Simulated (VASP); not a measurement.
Consider the following.

```
Mg2Ge
1.0
    0.00000     3.20350     3.07536
    3.20350     0.00000     3.07536
    3.20350     3.20350     0.00000
Mg Ge
2 1
Direct
  0.25000   0.25000   0.25000
  0.75000   0.75000   0.75000
  0.00000   0.00000   0.00000
```

Level of theory: PBE GGA, VASP's PBE PAW potentials (set 64) (plane waves; VASP). Run with 480 eV cut-off, 6×6×6 Γ-centred mesh, Gaussian smearing of 0.050 eV, potentials Mg Ge_d.

Task: Give the stress tensor in GPa (positive for a compressed cell).

Result: 
```
1.15  0.00  0.00
0.00  1.15  0.00
0.00  0.00  4.71
```
The pressure is its mean diagonal, 2.34 GPa.

The compound is Mg2Ge in the antifluorite structure. This cell was strained or had an atom moved on purpose.
